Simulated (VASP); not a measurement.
Input:

```xyz
64
Lattice="10.9371 0.0000 0.0000 0.0000 10.9371 0.0000 0.0000 0.0000 10.9371" Properties=species:S:1:pos:R:3 pbc="T T T"
Si     5.4685     0.0000     0.0000
Si     6.8357     1.3671     1.3671
Si     8.2028     2.7343     0.0000
Si     9.5699     4.1014     1.3671
Si     8.2028     0.0000     2.7343
Si     9.5699     1.3671     4.1014
Si     0.0000     0.0000     0.0000
Si     1.3671     1.3671     1.3671
Si     2.7343     2.7343     0.0000
Si     4.1014     4.1014     1.3671
Si     5.4685     5.4685     0.0000
Si     6.8357     6.8357     1.3671
Si     8.2028     8.2028     0.0000
Si     9.5699     9.5699     1.3671
Si     2.7343     0.0000     2.7343
Si     4.1014     1.3671     4.1014
Si     5.4685     2.7343     2.7343
Si     6.8404     4.1485     4.1414
Si     8.2028     5.4685     2.7343
Si     9.5699     6.8357     4.1014
Si     5.4685     0.0000     5.4685
Si     6.8357     1.3671     6.8357
Si     8.2028     2.7343     5.4685
Si     9.5699     4.1014     6.8357
Si     8.2028     0.0000     8.2028
Si     9.5699     1.3671     9.5699
Si     0.0000     5.4685     0.0000
Si     1.3671     6.8357     1.3671
Si     2.7343     8.2028     0.0000
Si     4.1014     9.5699     1.3671
Si     0.0000     2.7343     2.7343
Si     1.3671     4.1014     4.1014
Si     2.7343     5.4685     2.7343
Si     4.1121     6.8549     4.1055
Si     5.4685     8.2028     2.7343
Si     6.8357     9.5699     4.1014
Si     0.0000     0.0000     5.4685
Si     1.3671     1.3671     6.8357
Si     2.7343     2.7343     5.4685
Si     4.1136     4.1486     6.8524
Si     6.8117     6.7944     6.8532
Si     8.2028     8.2028     5.4685
Si     9.5699     9.5699     6.8357
Si     2.7343     0.0000     8.2028
Si     4.1014     1.3671     9.5699
Si     5.4685     2.7343     8.2028
Si     6.8357     4.1014     9.5699
Si     8.2028     5.4685     8.2028
Si     9.5699     6.8357     9.5699
Si     0.0000     8.2028     2.7343
Si     1.3671     9.5699     4.1014
Si     0.0000     5.4685     5.4685
Si     1.3671     6.8357     6.8357
Si     2.7343     8.2028     5.4685
Si     4.1014     9.5699     6.8357
Si     0.0000     2.7343     8.2028
Si     1.3671     4.1014     9.5699
Si     2.7343     5.4685     8.2028
Si     4.1014     6.8357     9.5699
Si     5.4685     8.2028     8.2028
Si     6.8357     9.5699     9.5699
Si     0.0000     8.2028     8.2028
Si     1.3671     9.5699     9.5699
Ge     5.4632     5.4408     5.5074
```
Cell charge +2.

The numbers are results of PBE GGA, VASP's PBE PAW potentials (set 64) (plane waves; VASP), not measurements. Settings: PREC = Normal, LREAL = Auto, ISYM = 0, NELECT = 254.0, EDIFF = 1E-5, 400 eV cut-off, 1×1×1 Γ-centred mesh, Gaussian smearing of 0.050 eV, potentials Si Ge.

The cell is charged, with a uniform compensating background. The supercell is sampled at Γ alone, which is coarse: total energies, pressure and levels can be off, energies of defects by several tenths of an eV.

Q: The ions are relaxed. Predict the relaxed structure.

A: 
```xyz
64
Lattice="10.9371 0.0000 0.0000 0.0000 10.9371 0.0000 0.0000 0.0000 10.9371" Properties=species:S:1:pos:R:3 pbc="T T T"
Si     5.4608    10.9314    10.9334
Si     6.8457     1.3711     1.3735
Si     8.1974     2.7267    10.9320
Si     9.5804     4.1074     1.3739
Si     8.1969    10.9298     2.7290
Si     9.5824     1.3712     4.1075
Si    10.9304    10.9302    10.9305
Si     1.3750     1.3752     1.3752
Si     2.7280     2.7283    10.9333
Si     4.1097     4.1096     1.3749
Si     5.4628     5.4623    10.9317
Si     6.8428     6.8426     1.3743
Si     8.1958     8.1966    10.9313
Si     9.5767     9.5769     1.3750
Si     2.7282    10.9343     2.7289
Si     4.1099     1.3747     4.1113
Si     5.4602     2.7206     2.7209
Si     6.8676     4.0841     4.0865
Si     8.2019     5.4623     2.7218
Si     9.5780     6.8425     4.1104
Si     5.4623    10.9308     5.4628
Si     6.8420     1.3740     6.8429
Si     8.2037     2.7195     5.4618
Si     9.5791     4.1077     6.8432
Si     8.1950    10.9326     8.1966
Si     9.5770     1.3739     9.5775
Si    10.9290     5.4608    10.9342
Si     1.3706     6.8457     1.3729
Si     2.7264     8.1984    10.9323
Si     4.1070     9.5832     1.3730
Si    10.9316     2.7281     2.7281
Si     1.3741     4.1088     4.1095
Si     2.7197     5.4616     2.7205
Si     4.0829     6.8698     4.0853
Si     5.4609     8.2040     2.7198
Si     6.8421     9.5775     4.1094
Si    10.9291    10.9305     5.4607
Si     1.3699     1.3697     6.8457
Si     2.7181     2.7194     5.4619
Si     4.0809     4.0830     6.8733
Si     6.8719     6.8721     6.8748
Si     8.2034     8.2043     5.4627
Si     9.5808     9.5827     6.8463
Si     2.7272    10.9304     8.1972
Si     4.1067     1.3700     9.5845
Si     5.4603     2.7182     8.2062
Si     6.8429     4.1064     9.5803
Si     8.2040     5.4613     8.2051
Si     9.5827     6.8452     9.5834
Si    10.9289     8.1976     2.7287
Si     1.3706     9.5837     4.1067
Si    10.9308     5.4624     5.4627
Si     1.3731     6.8429     6.8431
Si     2.7176     8.2058     5.4616
Si     4.1086     9.5786     6.8430
Si    10.9300     2.7271     8.1981
Si     1.3696     4.1065     9.5856
Si     2.7161     5.4623     8.2077
Si     4.1077     6.8428     9.5814
Si     5.4611     8.2050     8.2061
Si     6.8455     9.5837     9.5837
Si    10.9298     8.1965     8.1960
Si     1.3742     9.5765     9.5764
Ge     5.4573     5.4603     5.4638
```
Cell charge +2.

Q: How much energy does the relaxation gain?

A: The energy (σ→0) changes by -3.7 meV/atom, in 14 ionic steps.

| step | E(σ→0) (eV) | max force (eV/Å) | pressure (GPa) | volume (Å³) |
|---|---|---|---|---|
| 1 | -350.6170 | 1.387 | -1.34 | 1308.29 |
| 2 | -350.7753 | 0.317 | -1.41 | 1308.29 |
| 3 | -350.7776 | 0.324 | -1.41 | 1308.29 |
| 4 | -350.7947 | 0.136 | -1.42 | 1308.29 |
| 5 | -350.7989 | 0.102 | -1.42 | 1308.29 |
| 6 | -350.8116 | 0.089 | -1.42 | 1308.29 |
| 7 | -350.8278 | 0.127 | -1.42 | 1308.29 |
| 8 | -350.8257 | 0.110 | -1.42 | 1308.29 |
| 9 | -350.8381 | 0.095 | -1.42 | 1308.29 |
| 10 | -350.8440 | 0.078 | -1.42 | 1308.29 |
| 11 | -350.8510 | 0.062 | -1.42 | 1308.29 |
| 12 | -350.8524 | 0.073 | -1.42 | 1308.29 |
| 13 | -350.8529 | 0.035 | -1.42 | 1308.29 |
| 14 | -350.8524 | 0.025 | -1.42 | 1308.29 |

The cell is a supercell with a defect, built from Si (diamond): Ge_Si, charge +2. Ge has as many valence electrons as Si and brings no deep level into the gap, so the two missing electrons come from the top of the host's valence band: this is a cell with two band holes, not a true +2 state of the defect. The run is not spin-polarised, so no state with unpaired spins was tried.
